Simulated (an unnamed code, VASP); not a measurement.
# Cross-check of Zr (Zr(0001)) between VASP and the unnamed code, part 2 of 2

One calculation is typed for both programs; each brings its own data sets and cutoff. How far apart do they land?

VASP 6.6.1 and the unnamed code.

So far. Step 4 (Comparison): The forces differ by 1.6 meV/Å r.m.s., which is 0.6 % of the r.m.s. force of 0.25 eV/Å (both taken over all components).

In doubt: too few empty bands were carried, so the values of those runs are not to be relied on.

## Step 5: VASP: single point, LDA

Level of this step: LDA; plane waves and PAW (Zr_sv) (VASP).

With cell and atoms fixed, the geometry can't cause a difference; cores, projectors, grids and the points listed under the comparison can.

The input, INCAR:

```
SYSTEM = Zr
PREC = Normal
ENCUT = 350
EDIFF = 1E-06
NELM = 120
ISMEAR = 1
SIGMA = 0.1
LREAL = .FALSE.
ALGO = Normal
GGA = CA
NBANDS = 52
LORBIT = 11
LWAVE = .FALSE.
LCHARG = .FALSE.
KPAR = 4
IDIPOL = 3
LDIPOL = .TRUE.
DIPOL = 0.5 0.5 0.5
LVHAR = .TRUE.
LVACPOTAV = .TRUE.
```

The input, POSCAR:

```
Zr
1.0
    3.2300000000      0.0000000000      0.0000000000
    1.6150000000      2.7972620542      0.0000000000
    0.0000000000      0.0000000000     33.4361700000
Zr
7
Direct
    0.0000000000      0.0000000000      0.2691695849
    0.6666666667      0.6666666667      0.3461130566
    0.0000000000      0.0000000000      0.4230565283
    0.6666666667      0.6666666667      0.5000000000
    0.0000000000      0.0000000000      0.5769434717
    0.6666666667      0.6666666667      0.6538869434
    0.0000000000      0.0000000000      0.7308304151
```

The input, KPOINTS:

```
Automatic mesh
0
Gamma
9 9 1
0 0 0
```

PAW data sets: Zr_sv (PBE family, release 64).

Run with:

```sh
$ mpirun -np 4 vasp_std
```

Numbers of over 12 decimals in the logs are rounded to 6 here.

The program printed:

```text
[banner, memory and clock lines left out]
running    4 mpi-ranks, on    1 nodes
[...]
|                                                                             |
|               ----> ADVICE to this user running VASP <----                  |
|                                                                             |
|     You enforced a specific xc type in the INCAR file but a different       |
|     [... a line on the potential file left out ...]
|     I HOPE YOU KNOW WHAT YOU ARE DOING!                                     |
|                                                                             |

 LDA part: xc-table for (Slater(with rela. corr.)+CA(PZ))
 , standard interpolation
 POSCAR, INCAR and KPOINTS ok, starting setup
[...]
entering main loop
       N       E                     dE             d eps       ncg     rms          rms(c)
DAV:   1     0.663764269741E+03    0.66376E+03   -0.38545E+04  1576   0.113E+03
DAV:   2     0.839795321735E+01   -0.65537E+03   -0.63991E+03  1424   0.380E+02
DAV:   3    -0.569860402159E+02   -0.65384E+02   -0.64020E+02  2064   0.724E+01
DAV:   4    -0.670528826479E+02   -0.10067E+02   -0.99919E+01  2128   0.298E+01
[...]
DAV:  30    -0.629370614707E+02   -0.29747E-05   -0.21888E-07   776   0.137E-03    0.146E-03
DAV:  31    -0.629370637935E+02   -0.23228E-05   -0.63868E-07   788   0.260E-03    0.639E-04
DAV:  32    -0.629370646945E+02   -0.90093E-06   -0.77354E-08   740   0.106E-03
 [... a notice as in an earlier step ...]

   1 F= -.62937065E+02 E0= -.62934738E+02  d E =-.698133E-02
```

Parts of OUTCAR (step 5):

```text
  Total       -9.2192705     -9.2192705     -7.6007633      0.0000000      0.0000000      0.0000000
  in kB      -48.8939293    -48.8939293    -40.3102591      0.0000000      0.0000000      0.0000000
  external PRESSURE =     -46.0327059 kB  Pullay stress =       0.0000000 kB

 POSITION                                       TOTAL-FORCE (eV/Angst)
 -----------------------------------------------------------------------------------
      0.00000      0.00000      9.00000         0.000000      0.000000      0.814676
      3.23000      1.86484     11.57269        -0.000000     -0.000000     -0.582986
      0.00000      0.00000     14.14539         0.000000     -0.000000      0.049088
      3.23000      1.86484     16.71808        -0.000000     -0.000000     -0.000000
      0.00000      0.00000     19.29078        -0.000000     -0.000000     -0.049088
      3.23000      1.86484     21.86348         0.000000     -0.000000      0.582986
      0.00000      0.00000     24.43617        -0.000000      0.000000     -0.814676
 -----------------------------------------------------------------------------------
    total drift:                               -0.000001     -0.000000      0.000000

  FREE ENERGIE OF THE ION-ELECTRON SYSTEM (eV)
  ---------------------------------------------------
  free  energy   TOTEN  =       -62.9370646945 eV

  energy  without entropy=      -62.9300833663  energy(sigma->0) =      -62.93473759

[... 1 part as in an earlier step ...]

[... 2 further parts left out ...]
[key lines of the parts left out:]
E-fermi :   2.7865
```

## Step 6: unnamed code: single point, LDA

The same cell, functional (in two slightly different forms), mesh and smearing now go to the unnamed code, which takes its cutoff from its data sets.

The input, input.yaml:

```yaml
crystal:
  lattice:
    - [3.23, 0.0, 0.0]
    - [1.615, 2.7972620542, 0.0]
    - [0.0, 0.0, 33.43617]
  atoms:
    - { symbol: Zr, position: [0.0, 0.0, 0.2691695849] }
    - { symbol: Zr, position: [0.6666666667, 0.6666666667, 0.3461130566] }
    - { symbol: Zr, position: [0.0, 0.0, 0.4230565283] }
    - { symbol: Zr, position: [0.6666666667, 0.6666666667, 0.5] }
    - { symbol: Zr, position: [0.0, 0.0, 0.5769434717] }
    - { symbol: Zr, position: [0.6666666667, 0.6666666667, 0.6538869434] }
    - { symbol: Zr, position: [0.0, 0.0, 0.7308304151] }
hamiltonian:
  xc: lda
  pseudopotentials: { kind: paw }
kpoints:
  mp_grid: { grid: [9, 9, 1] }
scf:
  occupations: { method: methfessel_paxton, width: 0.1 }
  n_extra_bands: 5
efield:
  axis: 3
  dipole_correction: true
  ramp_width: 0.04
output:
  forces: true
  eigenvalues: true
  write_density: true
  write_potential: true
  elf: true
  volumetric_format: npy
```

Run with:

```sh
$ dft run input.yaml --threads 4 --pin off --max-ram 9216MiB --backend cpu --events-out ev --progress --plain --runs-dir out
```

The program printed:

```text
[...]
Crystal: 7 atoms, lattice volume = 302.101 Å³
Basis set: ecut = 420 eV, 6027 PW (Γ)
Bands: 47, of which v1, the nominal top of the filled ones, is band 42 counted from 1 (41 counted from 0)
Symmetry: 6 space group operations
k-points: 12 of 81 (time reversal used)
[...]
k-point 0: bands = [... 38 lower, 5.7275, 6.1107, 6.1388, 6.1388, 6.1705, 6.1705, 6.1946, 6.2880, ... 1 higher]
  k-point 1: bands = [... 38 lower, 5.6016, 5.6668, 5.7180, 5.7673, 5.9369, 5.9451, 6.0933, 6.2668, ... 1 higher]
  k-point 2: bands = [... 38 lower, 4.9218, 5.0549, 5.0670, 5.3511, 5.4182, 5.6818, 5.8466, 6.1176, ... 1 higher]
  k-point 11: bands = [... 38 lower, 4.3709, 4.6899, 4.6899, 5.4638, 5.4973, 5.5067, 5.5904, 5.5915, ... 1 higher]
[key lines of the parts left out:]
SCF converged after 10 iterations
Free energy (F): -28539.862464 eV
Fermi energy:    5.484727 eV
Dipole field:    D = 0.000020 V/Å  (p = 0.000034 e·Å, saw-weighted, corrected)
Work function:   Φ+ = 4.4170 eV   Φ− = 4.4177 eV
```

Elapsed: 8.1 s, on 4 threads of Arm Neoverse V1, shared host; peak memory 0.64 GiB; 29 s of CPU time.

## Step 7: Differences

What differs besides the data sets and the points named for the pairs above, as far as they apply: the two LDA forms differ slightly; the unnamed code makes its cores anew for this functional, VASP keeps those of its PBE data sets. Total energies have different zeros and are not compared.

The two programs side by side:

```
                                   quantity  unnamed  VASP  difference
 work function, lower of the two faces (eV)    4.42  4.42        0.00
work function, higher of the two faces (eV)    4.42  4.42        0.00
```

Forces (eV/Å; atoms numbered as in POSCAR):

```
atom       unnamed x, y, z          VASP x, y, z
 Zr1   0.000, 0.000, 0.836   0.000, 0.000, 0.815
 Zr2  0.000, 0.000, -0.585  0.000, 0.000, -0.583
 Zr3   0.000, 0.000, 0.049   0.000, 0.000, 0.049
 Zr4   0.000, 0.000, 0.000   0.000, 0.000, 0.000
 Zr5  0.000, 0.000, -0.049  0.000, 0.000, -0.049
 Zr6   0.000, 0.000, 0.585   0.000, 0.000, 0.583
 Zr7  0.000, 0.000, -0.836  0.000, 0.000, -0.815
```

The forces differ by 6.5 meV/Å r.m.s., which is 2.1 % of the r.m.s. force of 0.31 eV/Å (both taken over all components).

## Step 8: unnamed code: single point, PBEsol

A single point gives forces, pressure and levels at one fixed geometry, so differences don't come from the geometry; what else differs is listed under the comparison.

Edit input.yaml of step 6 so:

```diff
@@ -14,3 +14,3 @@
 hamiltonian:
-  xc: lda
+  xc: pbesol
   pseudopotentials: { kind: paw }
@@ -28,5 +28 @@
   eigenvalues: true
-  write_density: true
-  write_potential: true
-  elf: true
-  volumetric_format: npy
```

The program printed:

```text
[...]
Crystal: 7 atoms, lattice volume = 302.101 Å³
Basis set: ecut = 420 eV, 6027 PW (Γ), exchange–correlation on 48×48×450 points (8 copies of the dense FFT grid, shifted against one another)
Bands: 47, of which v1, the nominal top of the filled ones, is band 42 counted from 1 (41 counted from 0)
Symmetry: 6 space group operations
[...]
k-point 0: bands = [... 38 lower, 5.8601, 6.2629, 6.2880, 6.3009, 6.3009, 6.3336, 6.3336, 6.4500, ... 1 higher]
  k-point 1: bands = [... 38 lower, 5.7408, 5.8049, 5.8699, 5.9155, 6.0661, 6.0824, 6.2392, 6.4172, ... 1 higher]
  k-point 2: bands = [... 38 lower, 5.0535, 5.1959, 5.2058, 5.4869, 5.5564, 5.8345, 5.9957, 6.2707, ... 1 higher]
  k-point 11: bands = [... 38 lower, 4.4844, 4.8265, 4.8267, 5.5836, 5.6214, 5.6345, 5.7216, 5.7222, ... 1 higher]
[key lines of the parts left out:]
SCF converged after 9 iterations
Free energy (F): -28898.289507 eV
Fermi energy:    5.617587 eV
Dipole field:    D = -0.000003 V/Å  (p = -0.000005 e·Å, saw-weighted, corrected)
Work function:   Φ+ = 4.2913 eV   Φ− = 4.2912 eV
```

Run time: 6.8 s. Hardware: 4 threads; peak memory 0.67 GiB; 25 s of CPU time.

## Step 9: VASP: single point, PBEsol

The same cell, functional, mesh and smearing now go to VASP, with its own data sets and cutoff.

Edit INCAR of step 5 so:

```diff
@@ -9,3 +9,3 @@
 ALGO = Normal
-GGA = CA
+GGA = PS
 NBANDS = 52
```

POSCAR is that of step 5.

KPOINTS is that of step 5.

Run with:

```sh
$ mpirun -np 4 vasp_std
```

The program printed:

```text
[banner, memory and clock lines left out]
running    4 mpi-ranks, on    1 nodes
[...]
[... a notice as in an earlier step ...]

 LDA part: xc-table for (Slater+PW92), standard interpolation
 POSCAR, INCAR and KPOINTS ok, starting setup
[...]
entering main loop
       N       E                     dE             d eps       ncg     rms          rms(c)
DAV:   1     0.666555371059E+03    0.66656E+03   -0.38570E+04  1576   0.113E+03
DAV:   2     0.102097736096E+02   -0.65635E+03   -0.64071E+03  1420   0.380E+02
DAV:   3    -0.552571829128E+02   -0.65467E+02   -0.64130E+02  2056   0.728E+01
DAV:   4    -0.653161892023E+02   -0.10059E+02   -0.99877E+01  2120   0.299E+01
[...]
DAV:  31    -0.613863317158E+02   -0.14353E-05   -0.13560E-07   776   0.144E-03    0.131E-03
DAV:  32    -0.613863331956E+02   -0.14798E-05   -0.58846E-08   764   0.804E-04    0.819E-04
DAV:  33    -0.613863339309E+02   -0.73526E-06   -0.78695E-08   740   0.112E-03
 [... a notice as in an earlier step ...]

   1 F= -.61386334E+02 E0= -.61383661E+02  d E =-.801888E-02
```

Parts of OUTCAR (step 9):

```text
  Total       -6.5667519     -6.5667519     -5.4338009      0.0000000     -0.0000000      0.0000000
  in kB      -34.8264324    -34.8264324    -28.8178850      0.0000000     -0.0000000      0.0000000
  external PRESSURE =     -32.8235832 kB  Pullay stress =       0.0000000 kB

 POSITION                                       TOTAL-FORCE (eV/Angst)
 -----------------------------------------------------------------------------------
      0.00000      0.00000      9.00000         0.000000     -0.000000      0.671658
      3.23000      1.86484     11.57269        -0.000000     -0.000000     -0.588254
      0.00000      0.00000     14.14539        -0.000000      0.000000      0.055000
      3.23000      1.86484     16.71808         0.000000      0.000000      0.000000
      0.00000      0.00000     19.29078        -0.000000     -0.000000     -0.055000
      3.23000      1.86484     21.86348        -0.000000      0.000000      0.588254
      0.00000      0.00000     24.43617         0.000000      0.000000     -0.671658
 -----------------------------------------------------------------------------------
    total drift:                               -0.000001     -0.000000      0.000000

  FREE ENERGIE OF THE ION-ELECTRON SYSTEM (eV)
  ---------------------------------------------------
  free  energy   TOTEN  =       -61.3863339309 eV

  energy  without entropy=      -61.3783150550  energy(sigma->0) =      -61.38366097

[... 2 parts as in an earlier step ...]

[... 1 further part left out ...]
[key lines of the parts left out:]
E-fermi :   2.9159
```

## Step 10: Side by side

The two programs side by side:

```
                                   quantity  unnamed  VASP  difference
 work function, lower of the two faces (eV)    4.29  4.29        0.00
work function, higher of the two faces (eV)    4.29  4.29        0.00
```

Forces (eV/Å; atoms numbered as in POSCAR):

```
atom       unnamed x, y, z          VASP x, y, z
 Zr1   0.000, 0.000, 0.680   0.000, 0.000, 0.672
 Zr2  0.000, 0.000, -0.588  0.000, 0.000, -0.588
 Zr3   0.000, 0.000, 0.055   0.000, 0.000, 0.055
 Zr4   0.000, 0.000, 0.000   0.000, 0.000, 0.000
 Zr5  0.000, 0.000, -0.055  0.000, 0.000, -0.055
 Zr6   0.000, 0.000, 0.588   0.000, 0.000, 0.588
 Zr7  0.000, 0.000, -0.680  0.000, 0.000, -0.672
```

The forces differ by 2.6 meV/Å r.m.s., which is 0.9 % of the r.m.s. force of 0.28 eV/Å (both taken over all components).

## Step 11: Summary of results

| Property | Result |
| --- | --- |
| r.m.s. force difference (single point, PBE) | 0.64 % of the r.m.s. force |
| r.m.s. force difference (single point, LDA) | 2.1 % of the r.m.s. force |
| r.m.s. force difference (single point, PBEsol) | 0.93 % of the r.m.s. force |

What this shows: The r.m.s. force difference is 2.1 % of the r.m.s. force (single point, LDA), within the 3 % picked in this series as the mark of a large difference. 1 further run on this material is not shown. How closely two codes agree says nothing of how well the functional describes the real material.

[Lines on the potential files, build, host, timing and source positions are cut from VASP's logs without a mark.]

[Logs are printed without paths, hosts, clocks, repeated set-up lines and the standing remarks that a program may print on its own settings, such as how far it seeks lower states.]

[Hosts, paths, dates, database ids (printed as entryN), source tags and the programs' standing remarks are cut or masked in the printed files.]
